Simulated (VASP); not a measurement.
Computed with LDA (Ceperley-Alder, Perdew-Zunger), VASP's LDA PAW potentials (set 64) (plane waves; VASP). Each cell was relaxed at this level, without spin-orbit coupling.

Problem. Which of these comes out without a gap?
A. Bi, R-3m (166)
B. ZnSiP2, I-42d (122)
C. AlP, F-43m (216)
D. MoS2, P6_3/mmc (194)

Solution. A, Bi, R-3m (166). The others have gaps of 0.69 eV (MoS2, P6_3/mmc (194)), 1.42 eV (AlP, F-43m (216)), 1.10 eV (ZnSiP2, I-42d (122)).
